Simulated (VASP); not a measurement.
```
TiSe2
1.0
    1.77011    -3.06592     0.00000
    1.77011     3.06592     0.00000
    0.00000     0.00000     6.55909
Ti Se
1 2
Direct
  0.00000   0.00000   0.00000
  0.33333   0.66667   0.23619
  0.66667   0.33333   0.76381
```

Level of theory: PBE GGA, VASP's PBE PAW potentials (set 64) (plane waves; VASP). Run with 530 eV cut-off, 9×9×4 Γ-centred mesh, first-order Methfessel-Paxton smearing of 0.10 eV, potentials Ti_sv Se.

Tensors are in the Cartesian frame of the cell as typed. Without a dispersion term in the relaxation, distances and binding between the weakly bound layers, chains or molecules are unreliable, and so is what depends on them. Finite-difference elastic constants of metals are sensitive to mesh and smearing; shear constants can be off by tens of GPa.

Task: Give the elastic stiffness tensor with the ions relaxed (GPa, in the frame of the cell).

Result: 
```json
[
 {"": "xx", "xx": "108", "yy": "24.9", "zz": "2.6", "yz": "0.7", "xz": "0.0", "xy": "0.0"},
 {"": "yy", "xx": "24.9", "yy": "108", "zz": "2.6", "yz": "-0.7", "xz": "0.0", "xy": "0.0"},
 {"": "zz", "xx": "2.6", "yy": "2.6", "zz": "8.2", "yz": "0.0", "xz": "0.0", "xy": "0.0"},
 {"": "yz", "xx": "0.7", "yy": "-0.7", "zz": "0.0", "yz": "3.0", "xz": "0.0", "xy": "0.0"},
 {"": "xz", "xx": "0.0", "yy": "0.0", "zz": "0.0", "yz": "0.0", "xz": "3.0", "xy": "0.7"},
 {"": "xy", "xx": "0.0", "yy": "0.0", "zz": "0.0", "yz": "0.0", "xz": "0.7", "xy": "41.5"}
]
```

Task: Estimate the Hill bulk modulus, Hill shear modulus, Young's modulus, Poisson's ratio.

Result: 
```json
{
 "hill_bulk_modulus": "19.6 GPa",
 "hill_shear_modulus": "14.0 GPa",
 "Young's modulus": "34.0 GPa",
 "Poisson's ratio": "0.211"
}
```

The compound is TiSe2 in the 1T layered structure. It was relaxed first, which changed the volume by +9 %.
